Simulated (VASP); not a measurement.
# Adsorption sites of Cl on Hf(0001), part 3 of 7

Which site of Hf(0001) does Cl prefer, and what does it do to the work function?

VASP 6.6.1, plane waves and PAW; the level of theory is named at each step.

So far. Step 3 (The bulk reference, job self-consistent run, k-mesh …): The run ends at a pressure of -0.09 GPa. Step 4 (Relaxing the slab): The run ended after 10 ionic steps, 0.210 eV below its first step, once the forces on the free atoms met EDIFFG = -0.03.

### 5. Potential and states of the slab

Level of this step: RPBE; plane waves and PAW (Hf) (VASP).

A static run writes the electrostatic potential without exchange and correlation (LVHAR), which is flat in the vacuum and gives the level to count from. The dipole correction cancels the field that unlike faces would set up across the vacuum.

INCAR reads:

```
SYSTEM = Hf
PREC = Normal
ENCUT = 320
EDIFF = 1E-06
NELM = 120
ISMEAR = 1
SIGMA = 0.15
LREAL = .FALSE.
ALGO = Fast
GGA = RP
NBANDS = 36
LASPH = .TRUE.
LORBIT = 11
LWAVE = .FALSE.
LCHARG = .FALSE.
KPAR = 4
IDIPOL = 3
LDIPOL = .TRUE.
DIPOL = 0.5 0.5 0.495
LVHAR = .TRUE.
LVACPOTAV = .TRUE.
NEDOS = 1500
```

POSCAR reads:

```
Hf
1.0
    6.4392782788      0.0000000000      0.0000000000
    3.2196391394      5.5765785715      0.0000000000
    0.0000000000      0.0000000000     20.0756585627
Hf
12
Selective dynamics
Direct
    0.0000000000      0.0000000000      0.3735867500  F F F
    0.5000000000      0.0000000000      0.3735867500  F F F
    0.0000000000      0.5000000000      0.3735867500  F F F
    0.5000000000      0.5000000000      0.3735867500  F F F
    0.8333333300      0.3333333300      0.4945573596  T T T
    0.3333333300      0.3333333300      0.4945573596  T T T
    0.8333333300      0.8333333300      0.4945573596  T T T
    0.3333333300      0.8333333300      0.4945573596  T T T
    0.0000000000      0.0000000000      0.6156673913  T T T
    0.5000000000      0.0000000000      0.6156673913  T T T
    0.0000000000      0.5000000000      0.6156673913  T T T
    0.5000000000      0.5000000000      0.6156673913  T T T
```

KPOINTS reads:

```
Automatic mesh
0
Gamma
6 6 1
0 0 0
```

The projector-augmented-wave data sets are Hf (PBE family, release 64).

Started as:

```bash
$ mpirun -np 4 vasp_std
```

The program printed:

```text
[... set-up lines as in an earlier step ...]
 entering main loop
       N       E                     dE             d eps       ncg     rms          rms(c)
DAV:   1     0.957634161548E+02    0.95763E+02   -0.10958E+04   504   0.649E+02
DAV:   2    -0.866146730165E+02   -0.18238E+03   -0.16949E+03   744   0.126E+02
DAV:   3    -0.114751709644E+03   -0.28137E+02   -0.26397E+02   620   0.494E+01
DAV:   4    -0.117601587685E+03   -0.28499E+01   -0.27418E+01   880   0.130E+01
DAV:   5    -0.117745691575E+03   -0.14410E+00   -0.13988E+00   900   0.278E+00    0.305E+01
RMM:   6    -0.111398061362E+03    0.63476E+01   -0.50093E+01   675   0.147E+01    0.143E+01
RMM:   7    -0.107862129920E+03    0.35359E+01   -0.13386E+01   527   0.987E+00    0.973E+00
RMM:   8    -0.108730547624E+03   -0.86842E+00   -0.64495E+00   706   0.658E+00    0.554E+00
RMM:   9    -0.107215864081E+03    0.15147E+01   -0.25189E+00   755   0.330E+00    0.298E+00
RMM:  10    -0.106728943972E+03    0.48692E+00   -0.10947E+00   749   0.216E+00    0.111E+00
RMM:  11    -0.106771108694E+03   -0.42165E-01   -0.74070E-01   841   0.167E+00    0.762E-01
RMM:  12    -0.106762466070E+03    0.86426E-02   -0.81602E-02   777   0.725E-01    0.426E-01
RMM:  13    -0.106756023580E+03    0.64425E-02   -0.35451E-02   805   0.390E-01    0.221E-01
RMM:  14    -0.106752376166E+03    0.36474E-02   -0.24636E-02   805   0.321E-01    0.748E-02
RMM:  15    -0.106751162887E+03    0.12133E-02   -0.77108E-03   868   0.176E-01    0.797E-02
RMM:  16    -0.106750597945E+03    0.56494E-03   -0.20357E-03   788   0.947E-02    0.375E-02
RMM:  17    -0.106750711439E+03   -0.11349E-03   -0.79145E-04   844   0.615E-02    0.234E-02
RMM:  18    -0.106750949799E+03   -0.23836E-03   -0.24299E-04   812   0.319E-02    0.124E-02
RMM:  19    -0.106751016123E+03   -0.66324E-04   -0.12508E-04   805   0.224E-02    0.712E-03
RMM:  20    -0.106751028091E+03   -0.11968E-04   -0.68601E-05   836   0.156E-02    0.586E-03
RMM:  21    -0.106751124504E+03   -0.96413E-04   -0.23442E-05   693   0.116E-02    0.267E-03
RMM:  22    -0.106751168036E+03   -0.43532E-04   -0.16410E-05   687   0.699E-03    0.242E-03
RMM:  23    -0.106751190354E+03   -0.22318E-04   -0.37924E-06   506   0.418E-03    0.141E-03
RMM:  24    -0.106751194338E+03   -0.39837E-05   -0.16572E-06   456   0.303E-03    0.826E-04
RMM:  25    -0.106751194992E+03   -0.65428E-06   -0.98376E-07   428   0.279E-03
 -----------------------------------------------------------------------------
|                                                                             |
|           W    W    AA    RRRRR   N    N  II  N    N   GGGG   !!!           |
|           W    W   A  A   R    R  NN   N  II  NN   N  G    G  !!!           |
|           W    W  A    A  R    R  N N  N  II  N N  N  G       !!!           |
|           W WW W  AAAAAA  RRRRR   N  N N  II  N  N N  G  GGG   !            |
|           WW  WW  A    A  R   R   N   NN  II  N   NN  G    G                |
|           W    W  A    A  R    R  N    N  II  N    N   GGGG   !!!           |
|                                                                             |
|     Did not find any points to average over, which means that no vacuum     |
|     field-free region was found. Please increase the size of  your cell     |
|     in the dimension of the dipole correction to obtain accurate            |
|     workfunction values.                                                    |
|                                                                             |
 -----------------------------------------------------------------------------

   1 F= -.10675119E+03 E0= -.10674796E+03  d E =-.971495E-02
```

Wall time 36 s (4 MPI ranks of Intel Xeon 6975P-C (Granite Rapids), shared host); peak memory 1.1 GiB.

Parts of OUTCAR (step 5):

```text
   NELECT =      48.0000    total number of electrons

 dipolmoment           0.000000      0.000000     -0.000303 electrons x Angstroem

 E-fermi :  -0.4751

 k-point     1 :       0.0000    0.0000    0.0000
  band No.  band energies     occupation
    ...
     16      -1.6293      2.00000
     17      -1.6293      2.00000
     18      -1.6293      2.00000
     19      -0.6000      1.99566
     20      -0.4379      0.59358
     21      -0.3613      0.04239
     22      -0.3613      0.04239
     23      -0.3613      0.04238
     24       0.1883     -0.00000
     25       0.1883     -0.00000
    ...

  Total       -7.3465931     -7.3465931     -0.2944687     -0.0000000     -0.0000000      0.0000000
  in kB      -16.3275773    -16.3275773     -0.6544476     -0.0000000     -0.0000000      0.0000000
  external PRESSURE =     -11.1032007 kB  Pullay stress =       0.0000000 kB

 POSITION                                       TOTAL-FORCE (eV/Angst)
 -----------------------------------------------------------------------------------
      0.00000      0.00000      7.50000         0.000000      0.000000     -0.004245
      3.21964      0.00000      7.50000         0.000000      0.000000     -0.004245
      1.60982      2.78829      7.50000         0.000000     -0.000000     -0.004245
      4.82946      2.78829      7.50000        -0.000000      0.000000     -0.004245
      6.43928      1.85886      9.92856        -0.000000     -0.000000      0.010021
      3.21964      1.85886      9.92856        -0.000000     -0.000000      0.010021
      8.04910      4.64715      9.92856        -0.000000      0.000000      0.010021
      4.82946      4.64715      9.92856        -0.000000      0.000000      0.010021
      0.00000      0.00000     12.35993         0.000000     -0.000000     -0.005776
      3.21964      0.00000     12.35993         0.000000     -0.000000     -0.005776
      1.60982      2.78829     12.35993         0.000000     -0.000000     -0.005776
      4.82946      2.78829     12.35993        -0.000000     -0.000000     -0.005776
 -----------------------------------------------------------------------------------
    total drift:                                0.000000      0.000000      0.000229

  FREE ENERGIE OF THE ION-ELECTRON SYSTEM (eV)
  ---------------------------------------------------
  free  energy   TOTEN  =      -106.7511949920 eV

  energy  without entropy=     -106.7414800373  energy(sigma->0) =     -106.74795667

 vacuum level on the upper side and lower side of the slab         3.646         3.648

[... 6 parts as in an earlier step ...]

[... 11 further parts left out ...]
```

This step gave:

| Property | Result |
| --- | --- |
| electronic cycles | 25 |
| energy at zero smearing | -106.7480 eV |
| Fermi energy | -0.4751 eV |
| dipole moment | 0, 0, -3.03e-4 e·Å |
| vacuum levels | 3.646, 3.648 eV |
| work functions of the upper and lower face | 4.121, 4.123 eV |

Zero at the Fermi level. Planar average of the electrostatic potential against height:

| height (Å) | planar average of the electrostatic potential (eV) |
| --- | --- |
| 0 | 4.12 |
| 1 | 4.12 |
| 2 | 4.12 |
| 3 | 4.12 |
| 4 | 4.09 |
| 5 | 3.86 |
| 6 | 1.89 |
| 7 | -7.12 |
| 8 | -6.54 |
| 9 | -2.29 |
| 10 | -9.16 |
| 11 | -1.39 |
| 12 | -7.81 |
| 13 | -5.73 |
| 14 | 2.45 |
| 15 | 3.93 |
| 16 | 4.10 |
| 17 | 4.12 |
| 18 | 4.12 |
| 19 | 4.12 |

Density of states in the PAW spheres, an atom over height of the layer and energy from the Fermi level.

Values in states/eV, 22 rows by 3 columns, each cell a mean:
```
1.11 0.52 1.11
1.63 0.64 1.64
1.07 0.65 1.07
0.83 0.82 0.83
1.31 1.77 1.31
0.32 0.43 0.32
0.49 0.64 0.49
0.58 0.71 0.58
0.55 0.69 0.55
0.46 0.60 0.46
0.28 0.43 0.28
0.22 0.19 0.22
0.15 0.18 0.15
0.15 0.14 0.15
0.11 0.12 0.11
0.06 0.11 0.06
0.05 0.10 0.05
0.04 0.07 0.04
0.03 0.05 0.03
0.00 0.00 0.00
0.00 0.00 0.00
0.00 0.00 0.00
```
Columns: height of the layer (Å) from 7.5 to 12.4; rows upwards: energy from the Fermi level (eV) from -7.9 to 0.5.

The map of layer states is cut here 0.5 eV above the Fermi level, so it leaves out the states above that.

The vacuum level lies 4.12 eV above the Fermi level at the upper face; both faces agree, as the slab has next to no dipole.

The program found no field-free point at its default tolerance, but its printed level agrees with the flat part of the planar average.

On this mesh the fine structure of the density of states is sampling noise, and high empty states may be cut by the number of bands.

[end of part 3 of 7]

[Lines on the potential files, build, host, timing and source positions are cut from VASP's logs without a mark.]

[Logs are printed without paths, hosts, clocks, repeated set-up lines and the standing remarks that a program may print on its own settings, such as how far it seeks lower states.]

[Hosts, paths, dates, database ids (printed as entryN), source tags and the programs' standing remarks are cut or masked in the printed files.]

[Runs that stopped without an error message from VASP are left out.]

[In band tables of VASP the shares of atoms and orbitals are scaled to a sum of 1 inside the atoms' spheres.]
